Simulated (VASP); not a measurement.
Input:

```
CELL_PARAMETERS angstrom
      4.33000     2.16500     2.16500
      2.16500     4.33000     2.16500
      2.16500     2.16500     4.33000
ATOMIC_POSITIONS crystal
  Fe 0.00000 0.00000 0.00000
  Fe 0.50000 0.50000 0.50000
  O  0.25000 0.25000 0.25000
  O  0.75000 0.75000 0.75000
```
Starting moments (μB, in the order of the record's atoms Fe Fe O O): 4.0 -4.0 0.0 0.0.

The numbers are results of LDA (Ceperley-Alder, Perdew-Zunger), VASP's LDA PAW potentials (set 64) (plane waves; VASP 6.6.1), not measurements. Settings: 520 eV cut-off, 9×9×9 Γ-centred mesh, Gaussian smearing of 0.050 eV, potentials Fe O.

Energy and stress use the plane-wave basis of the starting cell.

### Question
The ions, cell shape and volume are relaxed. Give the cell that the relaxation ends in.

### Answer

```
CELL_PARAMETERS angstrom
      4.41714     2.48007     2.48007
      2.48007     4.41714     2.48007
      2.48007     2.48007     4.41714
ATOMIC_POSITIONS crystal
  Fe 0.00000 0.00000 0.00000
  Fe 0.50000 0.50000 0.50000
  O  0.25000 0.25000 0.25000
  O  0.75000 0.75000 0.75000
```
Space group R-3m (166), at a tolerance of 0.03 Å. The cell ends with 0.00 μB, on the sites 3.17 -3.17 0.00 0.00 μB.

### Question
How do energy and volume change from the first to the last step?

### Answer
The energy (σ→0) changes by -136.3 meV/atom and the volume by -13.3 %, in 11 ionic steps.

The compound is FeO in the rock salt, AFM-II order structure. This run relaxes it. Symmetry was kept, so distortions that lower it aren't found.
